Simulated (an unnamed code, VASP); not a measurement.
# Cross-check of AlGaAs2 (GaAs/AlAs (001) superlattice, 2 and 2 atomic planes, on GaAs) between VASP and the unnamed code, part 2 of 2

One calculation is typed for both programs; each brings its own data sets. How far apart do they land? Of the first pair: The structure shown is the start of the unnamed-code relaxation below; VASP solves that cell, so the two are compared at the walk's first step.

VASP 6.6.1 and the unnamed code.

So far: The structure; the unnamed code: relaxation, PBE.

## (3) VASP: single point, PBE, start cell, pair 1

Level of this step: PBE; plane waves and PAW (Ga_d, As, Al) (VASP).

The same cell, functional, mesh and smearing now go to VASP, with its own data sets.

Lines of VASP's logs that name or quote its potential files are left out.

The input, INCAR:

```
SYSTEM = AlGaAs2
PREC = Accurate
ENCUT = 400
EDIFF = 1E-06
NELM = 120
ISMEAR = -1
SIGMA = 0.025
LREAL = .FALSE.
ALGO = Normal
GGA = PE
NBANDS = 68
LORBIT = 11
LWAVE = .FALSE.
LCHARG = .FALSE.
ISIF = 2
LASPH = .TRUE.
GGA_COMPAT = .FALSE.
EFERMI = MIDGAP
KPAR = 4
```

The input, POSCAR:

```
AlGaAs2
1.0
    8.1175900000      0.0000000000      0.0000000000
    0.0000000000      8.1175900000      0.0000000000
    0.0000000000      0.0000000000      5.7400000000
Ga As Al
4 8 4
Direct
    0.9992251395      0.9999026805      0.9944250871
    0.4986208961      0.0000246379      0.9977177700
    0.4993723507      0.4995571346      0.9983275261
    0.9965519323      0.5032035370      0.0038327526
    0.2530307641      0.9966874405      0.2486236934
    0.4983252419      0.2510227789      0.7559930314
    0.4989042314      0.7499639671      0.7530662021
    0.7497052697      0.0004681192      0.2482404181
    0.7478081549      0.4973643655      0.2504355401
    0.0002094218      0.7506784649      0.7535540070
    0.0009978331      0.2494213184      0.7520034843
    0.2493843616      0.5011339572      0.2509581882
    0.2509242275      0.2476966686      0.4980662021
    0.2500742215      0.7479313442      0.5022473868
    0.7494958479      0.7541154456      0.4944599303
    0.7509248435      0.2484358042      0.5008362369
```

The input, KPOINTS:

```
Automatic mesh
0
Gamma
2 2 3
0 0 0
```

Potentials, in the order of the species: Ga_d, As and Al (PBE family, release 64).

Started as:

```bash
$ mpirun -np 4 vasp_std
```

Numbers of over 12 decimals in the logs are rounded to 6 here.

The program printed:

```text
[banner, memory and clock lines left out]
running    4 mpi-ranks, on    1 nodes
 distrk:  each k-point on    1 cores,    4 groups
 distr:  one band on    1 cores,    1 groups

 POSCAR found type information on POSCAR GaAsAl
 POSCAR found :  3 types and      16 ions
 LDA part: xc-table for (Slater+PW92), standard interpolation
 POSCAR, INCAR and KPOINTS ok, starting setup
 FFT: planning ... GRIDC
 FFT: planning ... GRID_SOFT
 FFT: planning ... GRID
 WAVECAR not read
 entering main loop
       N       E                     dE             d eps       ncg     rms          rms(c)
DAV:   1     0.750680030836E+03    0.75068E+03   -0.36677E+04  1120   0.145E+03
DAV:   2     0.557312602099E+02   -0.69495E+03   -0.66282E+03  1280   0.376E+02
DAV:   3    -0.630279453286E+02   -0.11876E+03   -0.11418E+03  1256   0.137E+02
DAV:   4    -0.713860740976E+02   -0.83581E+01   -0.82577E+01  1400   0.368E+01
DAV:   5    -0.716715678529E+02   -0.28549E+00   -0.28438E+00  1440   0.677E+00    0.850E+00
DAV:   6    -0.703160874959E+02    0.13555E+01   -0.23015E+00  1568   0.108E+01    0.484E+00
DAV:   7    -0.701365454142E+02    0.17954E+00   -0.15380E+00  1312   0.355E+00    0.161E+00
DAV:   8    -0.701413191836E+02   -0.47738E-02   -0.19606E-01  1312   0.359E+00    0.337E-01
DAV:   9    -0.701432011872E+02   -0.18820E-02   -0.21348E-02  1464   0.193E+00    0.127E-01
DAV:  10    -0.701441087911E+02   -0.90760E-03   -0.44712E-03  1428   0.504E-01    0.819E-02
DAV:  11    -0.701448179791E+02   -0.70919E-03   -0.13492E-03  1196   0.246E-01    0.185E-02
DAV:  12    -0.701448621974E+02   -0.44218E-04   -0.29743E-04  1416   0.193E-01    0.117E-02
DAV:  13    -0.701448698645E+02   -0.76672E-05   -0.45899E-05  1264   0.114E-01    0.433E-03
DAV:  14    -0.701448739288E+02   -0.40643E-05   -0.29913E-05  1344   0.279E-02    0.313E-03
DAV:  15    -0.701448748836E+02   -0.95483E-06   -0.23230E-06  1020   0.235E-02
   1 F= -.70144875E+02 E0= -.70144875E+02  d E =-.195509E-07
```

Parts of OUTCAR (step 3):

```text
ion  position               nearest neighbor table
   1  0.999  1.000  0.994-  10 2.45  11 2.46   8 2.50   5 2.52
   2  0.499  0.000  0.998-   5 2.46   6 2.47   7 2.47   8 2.49
   3  0.499  0.500  0.998-   6 2.45   7 2.47   9 2.48  12 2.49
   4  0.997  0.503  0.004-   9 2.47  10 2.47  12 2.49  11 2.52
   5  0.253  0.997  0.249-   2 2.46  14 2.49  13 2.49   1 2.52
   6  0.498  0.251  0.756-   3 2.45   2 2.47  13 2.50  16 2.52
   7  0.499  0.750  0.753-   2 2.47   3 2.47  14 2.48  15 2.52
   8  0.750  0.000  0.248-  15 2.45  16 2.48   2 2.49   1 2.50
   9  0.748  0.497  0.250-   4 2.47  16 2.48   3 2.48  15 2.51
  10  0.000  0.751  0.754-   1 2.45   4 2.47  14 2.49  15 2.52
  11  0.001  0.249  0.752-   1 2.46  16 2.49  13 2.50   4 2.52
  12  0.249  0.501  0.251-  14 2.47   3 2.49   4 2.49  13 2.50
  13  0.251  0.248  0.498-   5 2.49   6 2.50  11 2.50  12 2.50
  14  0.250  0.748  0.502-  12 2.47   7 2.48  10 2.49   5 2.49
  15  0.749  0.754  0.494-   8 2.45   9 2.51   7 2.52  10 2.52
  16  0.751  0.248  0.501-   9 2.48   8 2.48  11 2.49   6 2.52

  LATTYP: Found a simple tetragonal cell.
 ALAT       =     8.1175900000
 C/A-ratio  =     0.7071064195

 Subroutine GETGRP returns: Found  1 space group operations
 (whereof  1 operations were pure point group operations)

The static configuration has the point symmetry C_1 .

 Found      8 irreducible k-points:

   k-points           NKPTS =      8   k-points in BZ     NKDIM =      8   number of bands    NBANDS=     68

   dimension x,y,z NGX =    54 NGY =   54 NGZ =   40
   dimension x,y,z NGXF=   108 NGYF=  108 NGZF=   80

   ENCUT  =  400.0 eV  29.40 Ry    5.42 a.u.  13.24 13.24  9.36*2*pi/ulx,y,z

   NELECT =     104.0000    total number of electrons

 k-points in reciprocal lattice and weights: Automatic mesh
   0.00000000  0.00000000  0.00000000       0.083
   0.50000000  0.00000000  0.00000000       0.083
   0.00000000  0.50000000  0.00000000       0.083
   0.50000000  0.50000000  0.00000000       0.083
   0.00000000  0.00000000  0.33333333       0.167
   0.50000000  0.00000000  0.33333333       0.167
   0.00000000  0.50000000  0.33333333       0.167
   0.50000000  0.50000000  0.33333333       0.167

 average (electrostatic) potential at core
       1 -66.5720       2 -66.5755       3 -66.5850       4 -66.5794       5 -50.2582
       6 -50.3043       7 -50.2895       8 -50.2962       9 -50.3041      10 -50.3076
      11 -50.2796      12 -50.2725      13 -76.7678      14 -76.7466      15 -76.7987
      16 -76.7915

 E-fermi :   3.9907

 k-point     1 :       0.0000    0.0000    0.0000
  band No.  band energies     occupation
    ...
     48       2.5696      2.00000
     49       2.5787      2.00000
     50       3.4960      2.00000
     51       3.5260      2.00000
     52       3.5937      2.00000
     53       4.3854      0.00000
     54       5.0443      0.00000
     55       5.0530      0.00000
     56       5.0876      0.00000
     57       5.1283      0.00000
    ...

 k-point     2 :       0.5000    0.0000    0.0000
  band No.  band energies     occupation
    ...
     48       1.6091      2.00000
     49       2.3745      2.00000
     50       2.4125      2.00000
     51       3.2671      2.00000
     52       3.3087      2.00000
     53       5.5263      0.00000
     54       5.5612      0.00000
     55       6.1092      0.00000
     56       6.1474      0.00000
     57       6.2233      0.00000
    ...

 k-point     3 :       0.0000    0.5000    0.0000
  band No.  band energies     occupation
    ...
     48       1.6468      2.00000
     49       2.3969      2.00000
     50       2.4043      2.00000
     51       3.3627      2.00000
     52       3.3940      2.00000
     53       5.6063      0.00000
     54       5.6266      0.00000
     55       6.1296      0.00000
     56       6.1643      0.00000
     57       6.2311      0.00000
    ...

  Total        0.0003780      1.7523868     -1.4172994      0.0176709     -0.1946370     -0.1584104
  in kB        0.0016013      7.4229143     -6.0035215      0.0748521     -0.8244607     -0.6710087
  external PRESSURE =       0.4736647 kB  Pullay stress =       0.0000000 kB

  energy-cutoff  :      400.00
  volume of cell :      378.24
      direct lattice vectors                 reciprocal lattice vectors
     8.117590000  0.000000000  0.000000000     0.123189272  0.000000000  0.000000000
     0.000000000  8.117590000  0.000000000     0.000000000  0.123189272  0.000000000
     0.000000000  0.000000000  5.740000000     0.000000000  0.000000000  0.174216028

 POSITION                                       TOTAL-FORCE (eV/Angst)
 -----------------------------------------------------------------------------------
      8.11130      8.11680      5.70800         0.149393      0.044158      0.352600
      4.04760      0.00020      5.72690         0.113787     -0.027294      0.115486
      4.05370      4.05520      5.73040        -0.052100      0.110665      0.193454
      8.08960      4.08480      0.02200         0.140845     -0.224100     -0.055662
      2.05400      8.09070      1.42710        -0.328786      0.085242      0.187175
      4.04520      2.03770      4.33940         0.129945     -0.111371     -0.538067
      4.04990      6.08790      4.32260         0.190411     -0.002003     -0.376419
      6.08580      0.00380      1.42490         0.014256      0.118394     -0.025385
      6.07040      4.03740      1.43750        -0.022428      0.213850      0.241061
      0.00170      6.09370      4.32540        -0.165708     -0.084854     -0.469308
      0.00810      2.02470      4.31650        -0.004356      0.230801     -0.243551
      2.02440      4.06800      1.44050        -0.018557     -0.176297      0.095496
      2.03690      2.01070      2.85890        -0.033931      0.048416      0.027172
      2.03000      6.07140      2.88290        -0.001544      0.104621      0.026396
      6.08410      6.12160      2.83820        -0.009437     -0.338617      0.297616
      6.09570      2.01670      2.87480        -0.101791      0.008388      0.171936
 -----------------------------------------------------------------------------------
    total drift:                               -0.002133      0.000470     -0.000997

  FREE ENERGIE OF THE ION-ELECTRON SYSTEM (eV)
  ---------------------------------------------------
  free  energy   TOTEN  =       -70.1448748836 eV

  energy  without entropy=      -70.1448748641  energy(sigma->0) =      -70.14487487

 total charge
# of ion       s       p       d       tot
------------------------------------------
    1        0.873   0.760   9.989  11.622
    2        0.873   0.770   9.991  11.634
    3        0.873   0.766   9.990  11.629
    4        0.873   0.753   9.988  11.614
    5        1.200   1.615   0.025   2.840
    6        1.199   1.619   0.026   2.844
    7        1.199   1.618   0.026   2.843
    8        1.199   1.624   0.026   2.849
    9        1.199   1.618   0.025   2.843
   10        1.199   1.619   0.026   2.844
   11        1.200   1.614   0.025   2.839
   12        1.200   1.616   0.025   2.841
   13        0.403   0.354   0.000   0.757
   14        0.403   0.360   0.000   0.763
   15        0.403   0.353   0.000   0.756
   16        0.403   0.355   0.000   0.758
--------------------------------------------------
tot         14.700  17.416  40.161  72.277

[... 3 further parts left out ...]
```

The run ends at a pressure of 0.05 GPa, with forces up to 0.56 eV/Å.

## (4) Differences

Known differences besides the potentials themselves: the data sets hold 184 valence electrons in the unnamed code (on its default PAW (the set named soft_2) files) and 104 in VASP; the cutoff is 420 eV in the unnamed code and 400 eV in VASP. Total energies have different zeros and are not compared.

Forces on 7 of the 16 atoms, those with the largest forces and the largest differences (eV/Å; atoms numbered as in POSCAR):

| atom | unnamed code x, y, z | VASP x, y, z |
| --- | --- | --- |
| Ga1 | 0.148, 0.044, 0.349 | 0.149, 0.044, 0.353 |
| As5 | -0.327, 0.086, 0.183 | -0.329, 0.085, 0.187 |
| As6 | 0.130, -0.111, -0.532 | 0.130, -0.111, -0.538 |
| As7 | 0.190, -0.002, -0.372 | 0.190, -0.002, -0.376 |
| As10 | -0.165, -0.085, -0.463 | -0.166, -0.085, -0.469 |
| As11 | -0.005, 0.229, -0.240 | -0.004, 0.231, -0.244 |
| Al15 | -0.010, -0.336, 0.296 | -0.009, -0.339, 0.298 |

The forces differ by 2.1 meV/Å r.m.s., which is 1.1 % of the r.m.s. force of 0.190 eV/Å (both taken over all components).

## (5) the unnamed code: relaxation, PBE

This run makes the geometry at which the two programs are then compared. The cell compared in this pair holds 375.54 Å³, against 378.24 Å³ for the pair before.

The structure compared here is the end of the unnamed-code relaxation.

This is the run of step 2 again, met here at its other cell.

## (6) VASP: single point, PBE, cell relaxed in part, pair 2

The same cell, functional, mesh and smearing now go to VASP, with its own data sets.

INCAR: that of step 3 with these lines changed.

```diff
@@ -2,3 +2,3 @@
 PREC = Accurate
-ENCUT = 400
+ENCUT = 500
 EDIFF = 1E-06
```

The input, POSCAR:

```
AlGaAs2
1.0
    8.1175900000      0.0000000000      0.0000000000
    0.0000000000      8.1175900000      0.0000000000
    0.0000000000      0.0000000000      5.6990370000
Ga As Al
4 8 4
Direct
    0.9995800000      0.9998200000      0.0000200000
    0.4995600000      0.9999300000      0.0003200000
    0.4995700000      0.4999100000      0.0000600000
    0.9994800000      0.4998700000      0.0003200000
    0.2495200000      0.9998300000      0.2521500000
    0.4996400000      0.2498700000      0.7481900000
    0.4996600000      0.7499500000      0.7482500000
    0.7496300000      0.9998100000      0.2520500000
    0.7494800000      0.4997900000      0.2522300000
    0.9996400000      0.7497700000      0.7482200000
    0.9996500000      0.2499000000      0.7482500000
    0.2495800000      0.4998600000      0.2520600000
    0.2496200000      0.2498700000      0.5001300000
    0.2496400000      0.7498200000      0.5002000000
    0.7496500000      0.7498600000      0.5001200000
    0.7496700000      0.2497600000      0.5001900000
```

KPOINTS is that of step 3.

Started as:

```bash
$ mpirun -np 4 vasp_std
```

The program printed:

```text
[... set-up lines as in an earlier step ...]
 entering main loop
       N       E                     dE             d eps       ncg     rms          rms(c)
DAV:   1     0.849983721028E+03    0.84998E+03   -0.41077E+04  1156   0.167E+03
DAV:   2     0.856264755842E+02   -0.76436E+03   -0.72455E+03  1224   0.459E+02
DAV:   3    -0.598610545927E+02   -0.14549E+03   -0.13929E+03  1268   0.155E+02
DAV:   4    -0.713550007632E+02   -0.11494E+02   -0.11331E+02  1384   0.426E+01
[...]
DAV:  13    -0.702220527117E+02   -0.61280E-05   -0.29244E-05  1280   0.272E-02    0.308E-03
DAV:  14    -0.702220537966E+02   -0.10849E-05   -0.18799E-06  1020   0.214E-02    0.142E-03
DAV:  15    -0.702220544065E+02   -0.60995E-06   -0.71284E-07   744   0.638E-03
   1 F= -.70222054E+02 E0= -.70222054E+02  d E =-.368538E-08
```

OUTCAR, selected parts (step 6):

```text
  Total        1.8554615      1.8589459      0.3741702     -0.0000231     -0.0027253     -0.0006664
  in kB        7.9160192      7.9308844      1.5963352     -0.0000984     -0.0116272     -0.0028431
  external PRESSURE =       5.8144129 kB  Pullay stress =       0.0000000 kB

 POSITION                                       TOTAL-FORCE (eV/Angst)
 -----------------------------------------------------------------------------------
      8.11418      8.11613      0.00011         0.001844      0.000878      0.001022
      4.05522      8.11702      0.00182        -0.000732     -0.000823     -0.003546
      4.05530      4.05806      0.00034         0.000340     -0.000938      0.000919
      8.11337      4.05774      0.00182         0.001339     -0.001710     -0.000736
      2.02550      8.11621      1.43701         0.000435      0.000600      0.002152
      4.05587      2.02834      4.26396        -0.001288     -0.001247     -0.001379
      4.05604      6.08779      4.26430        -0.000875      0.000174     -0.003089
      6.08519      8.11605      1.43644         0.000276      0.001619      0.003110
      6.08397      4.05709      1.43747         0.001659      0.001433     -0.000461
      8.11467      6.08633      4.26413        -0.002052      0.001975     -0.003076
      8.11475      2.02859      4.26430        -0.000875     -0.000735     -0.002035
      2.02599      4.05766      1.43650         0.000440     -0.000016      0.002873
      2.02631      2.02834      2.85026         0.000530     -0.000322      0.000774
      2.02648      6.08673      2.85066         0.001270      0.000069     -0.000175
      6.08535      6.08706      2.85020        -0.001211     -0.001691      0.002787
      6.08551      2.02745      2.85060        -0.001098      0.000735      0.000860
 -----------------------------------------------------------------------------------
    total drift:                                0.001329      0.000384     -0.000370

  FREE ENERGIE OF THE ION-ELECTRON SYSTEM (eV)
  ---------------------------------------------------
  free  energy   TOTEN  =       -70.2220544065 eV

  energy  without entropy=      -70.2220544028  energy(sigma->0) =      -70.22205440

[... 1 part as in an earlier step ...]

[... 2 further parts left out ...]
[key lines of the parts left out:]
E-fermi :   4.0496
```

The run ends at a pressure of 0.58 GPa, with forces up to 0.0042 eV/Å.

## (7) Side by side

What differs besides the data sets and the points named for the pairs above, as far as they apply: the data sets hold 184 valence electrons in the unnamed code (on its default PAW (the set named soft_2) files) and 104 in VASP; the cutoff is 420 eV in the unnamed code and 500 eV in VASP; the unnamed code's pressure holds a Pulay correction, VASP's none. Total energies have different zeros and are not compared.

The two programs side by side:

| quantity | unnamed code | VASP | difference |
| --- | --- | --- | --- |
| pressure (GPa) | 0.42 | 0.58 | -0.16 |
| gap on the k mesh (eV) | 0.899 | 0.901 | -0.002 |

The largest component of a force difference here is 3 meV/Å. A gap on the mesh is an upper bound, since the band edges may lie between its points.

## (8) What came out

```
r.m.s. force difference (single point, PBE, start cell, pair 1)                   : 2.1 meV/Å
difference in gap on the k mesh (single point, PBE, cell relaxed in part, pair 2) : -0.0019 eV
```

**Reading.** The r.m.s. force difference is 2.1 meV/Å (single point, PBE, start cell, pair 1), within the 12 meV/Å picked in this series as the mark of a large difference. The data sets hold unlike numbers of valence electrons (184 in the unnamed code and 104 in VASP), so part of the differences may come from the potentials. Such differences can come from data sets, numerical settings and the points named under the comparisons, not from the functional's error against experiment.

[Lines on the potential files, build, host, timing and source positions are cut from VASP's logs without a mark.]

[Logs are printed without paths, hosts, clocks, repeated set-up lines and the standing remarks that a program may print on its own settings, such as how far it seeks lower states.]

[Hosts, paths, dates, database ids (printed as entryN), source tags and the programs' standing remarks are cut or masked in the printed files.]

[VASP runs that did not converge can be left out without a line of their own.]
